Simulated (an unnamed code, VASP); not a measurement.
# Na5BP2O9 (borophosphate glass) in two plane-wave programs, part 2 of 2

One calculation is typed for both programs; each brings its own data sets. How far apart do they land? Of the first pair: The structure shown is the start of the unnamed-code relaxation below; VASP solves that cell, so the two are compared at the walk's first step.

VASP 6.6.1 and the unnamed code.

So far. Step 3 (VASP: single point, PBE, start cell, pair 1): The run ends at a pressure of -2.78 GPa, with forces up to 2.0 eV/Å.

### Step 5. The unnamed code: relaxation, PBE

This run makes the geometry at which the two programs are then compared. The cell compared in this pair holds 458.34 Å³, against 459.99 Å³ for the pair before.

The structure compared here is the end of the unnamed-code relaxation.

This is the run of step 2 again, met here at its other cell.

### Step 6. VASP: single point, PBE, relaxed cell, pair 2

The same cell, functional, mesh and smearing now go to VASP, with its own data sets.

The input, INCAR:

```
SYSTEM = Na5BP2O9
PREC = Accurate
ENCUT = 600
EDIFF = 1E-06
NELM = 120
ISMEAR = -1
SIGMA = 0.05
LREAL = Auto
ALGO = Normal
GGA = PE
NBANDS = 128
LORBIT = 11
LWAVE = .FALSE.
LCHARG = .FALSE.
ISIF = 2
LASPH = .TRUE.
GGA_COMPAT = .FALSE.
EFERMI = MIDGAP
KPAR = 4
```

The input, POSCAR:

```
Na5BP2O9
1.0
    6.8197995228      0.5086748171     -0.2492299470
    0.5086748171      8.5243484658      0.4818923361
   -0.2492299470      0.4818923361      7.9579512515
P B Na O
4 2 10 18
Direct
    0.3450055936      0.9400713905      0.2433297251
    0.0077141743      0.0791710108      0.7233185032
    0.6920459932      0.5561745542      0.6875493388
    0.2956636183      0.4014346096      0.1079365663
    0.0628983158      0.1752350939      0.0576159021
    0.8236842911      0.4394389885      0.0331002417
    0.9898961587      0.2484110229      0.3926085291
    0.4746425589      0.7057505587      0.9880821460
    0.1586218999      0.4306578297      0.7394385644
    0.5647707205      0.5466690161      0.3297349973
    0.0349780805      0.6221466760      0.3070370325
    0.4590842234      0.2250408255      0.5176248153
    0.7618999828      0.8922501458      0.5360164645
    0.3322180828      0.8151924967      0.5904430643
    0.6240562192      0.1518744348      0.9944066243
    0.9404834082      0.7512102487      0.9275916195
    0.8435145223      0.5650091276      0.5501046057
    0.1671608636      0.1773192951      0.6591640750
    0.1328616793      0.0538735656      0.2072967253
    0.8047996793      0.1378079436      0.6226198808
    0.2928447557      0.7710176881      0.3002764280
    0.9009877519      0.2853884258      0.1113362500
    0.5209454856      0.3725100316      0.1174355999
    0.2121134890      0.5583402573      0.9942201377
    0.6353916339      0.7238015685      0.7422228074
    0.2299852893      0.3931993928      0.2901248433
    0.5068552355      0.4870571846      0.6263834449
    0.4613428931      0.9432243072      0.0852976701
    0.9810913062      0.0895585028      0.9207169491
    0.4587468716      0.9954111583      0.3947816202
    0.2244791827      0.2630341179      0.0052719978
    0.8064745008      0.4424486686      0.8483461535
    0.0603714222      0.8986418850      0.7101072213
    0.7955711167      0.5713109771      0.1092024555
```

The input, KPOINTS:

```
Automatic mesh
0
Gamma
2 2 2
0 0 0
```

Potentials, in the order of the species: P, B, Na_pv and O (PBE family, release 64).

Command:

```
mpirun -np 4 vasp_std
```

Log:

```text
[... set-up lines as in an earlier step ...]
 entering main loop
       N       E                     dE             d eps       ncg     rms          rms(c)
DAV:   1     0.286453719671E+04    0.28645E+04   -0.10483E+05  2048   0.197E+03
DAV:   2     0.289973912545E+03   -0.25746E+04   -0.24410E+04  2232   0.527E+02
DAV:   3    -0.204907082522E+03   -0.49488E+03   -0.48078E+03  2176   0.238E+02
DAV:   4    -0.239103021825E+03   -0.34196E+02   -0.33698E+02  2464   0.647E+01
[...]
DAV:  16    -0.211656517310E+03   -0.41191E-05   -0.34423E-05  2352   0.308E-02    0.975E-03
DAV:  17    -0.211656517519E+03   -0.20876E-06   -0.16831E-05  2488   0.199E-02    0.491E-03
DAV:  18    -0.211656517922E+03   -0.40227E-06   -0.36952E-06  2152   0.113E-02
   1 F= -.21165652E+03 E0= -.21165652E+03  d E =-.105625E-16
```

From OUTCAR (step 6):

```text
  Total       -1.1388580     -0.2214274     -0.7629374      0.0532688      0.2361621      0.0066158
  in kB       -3.9810386     -0.7740305     -2.6669551      0.1862086      0.8255377      0.0231266
  external PRESSURE =      -2.4740081 kB  Pullay stress =       0.0000000 kB

 POSITION                                       TOTAL-FORCE (eV/Angst)
 -----------------------------------------------------------------------------------
      2.77041      8.30625      2.30343        -0.015924      0.008661      0.019682
     -0.08739      1.02737      5.79236         0.003851     -0.007988      0.025845
      4.83117      5.42438      5.56702         0.017612     -0.029268      0.017260
      2.19367      3.62438      0.97871         0.024927     -0.008470     -0.012233
      0.50373      1.55352      0.52727        -0.058386     -0.037120     -0.009132
      5.83264      4.18087      0.26989        -0.026086     -0.063924     -0.001502
      6.77940      2.81027      2.99736        -0.001268     -0.002550      0.007158
      3.34970      6.73365      8.08491        -0.003690      0.007885     -0.004886
      1.11654      4.10809      6.05241         0.008694     -0.006415     -0.018142
      4.04752      5.10618      2.74669        -0.000825      0.002107      0.001298
      0.47849      5.46915      2.73448        -0.000980      0.007869      0.009922
      3.11633      2.40129      4.11326        -0.004678      0.008719      0.015985
      5.51628      8.25171      4.50567        -0.002971      0.001710     -0.005378
      2.53317      7.40251      5.00875         0.000106     -0.004461      0.004209
[...]
-----------------------------------------------------------------------------------
    total drift:                               -0.010130     -0.013138      0.012653

  FREE ENERGIE OF THE ION-ELECTRON SYSTEM (eV)
  ---------------------------------------------------
  free  energy   TOTEN  =      -211.6565179215 eV

  energy  without entropy=     -211.6565179215  energy(sigma->0) =     -211.65651792

[... 1 part as in an earlier step ...]

[... 2 further parts left out ...]
[key lines of the parts left out:]
E-fermi :   2.5316
```

The run ends at a pressure of -0.25 GPa, with forces up to 0.13 eV/Å.

### Step 7. Side by side

What differs besides the data sets and the points named for the pairs above, as far as they apply: the data sets hold 224 valence electrons in the unnamed code (on its PAW soft_1 files) and 204 in VASP; the cutoff is 420 eV in the unnamed code and 600 eV in VASP (PREC = Accurate, projectors in real space); the unnamed code's pressure holds a Pulay correction, VASP's none. Total energies have different zeros and are not compared.

The two programs side by side:

```csv
quantity,unnamed code,VASP,difference
pressure (GPa),0.09,-0.25,+0.34
gap on the k mesh (eV),3.834,3.835,-0.002
```

Forces on 7 of the 34 atoms, those with the largest forces and the largest differences (eV/Å; atoms numbered as in POSCAR):

```csv
atom,"unnamed code x, y, z","VASP x, y, z"
B5,"-0.016, 0.008, -0.009","-0.058, -0.037, -0.009"
B6,"0.003, -0.016, 0.004","-0.026, -0.064, -0.002"
O19,"0.000, 0.000, 0.004","0.091, -0.062, 0.032"
O29,"-0.003, 0.007, -0.006","0.014, -0.003, -0.118"
O31,"0.009, 0.001, 0.006","0.063, 0.094, 0.050"
O32,"-0.006, 0.005, 0.002","-0.051, 0.067, -0.097"
O34,"0.004, 0.000, 0.000","-0.005, 0.083, 0.043"
```

The forces differ by 33 meV/Å r.m.s., where the r.m.s. force is 0.005 eV/Å in the unnamed code and 0.034 eV/Å in VASP: the atoms lie near their places of rest in the unnamed code, so a percentage would say little (all taken over all components). A gap on the mesh is an upper bound, since the band edges may lie between its points.

### Step 8. Outcome

```yaml
r_m_s_force_difference_single_point_pbe_start_cell_pair_1: 5.0 % of the r.m.s. force
r_m_s_force_difference_single_point_pbe_relaxed_cell_pair_2: 33 meV/Å
```

The r.m.s. force difference is 33 meV/Å (single point, PBE, relaxed cell, pair 2), beyond the 12 meV/Å picked in this series as the mark of a large difference. The data sets hold unlike numbers of valence electrons (224 in the unnamed code and 204 in VASP), so part of the differences may come from the potentials. What causes the difference of the single point, PBE, start cell, pair 1 pair stays open here. What causes the difference of the single point, PBE, relaxed cell, pair 2 pair stays open here. Such differences can come from data sets, numerical settings and the points named under the comparisons, not from the functional's error against experiment.

[Lines on the potential files, build, host, timing and source positions are cut from VASP's logs without a mark.]

[Logs are printed without paths, hosts, clocks, repeated set-up lines and the standing remarks that a program may print on its own settings, such as how far it seeks lower states.]

[Hosts, paths, dates, database ids (printed as entryN), source tags and the programs' standing remarks are cut or masked in the printed files.]

[VASP runs that did not converge can be left out without a line of their own.]
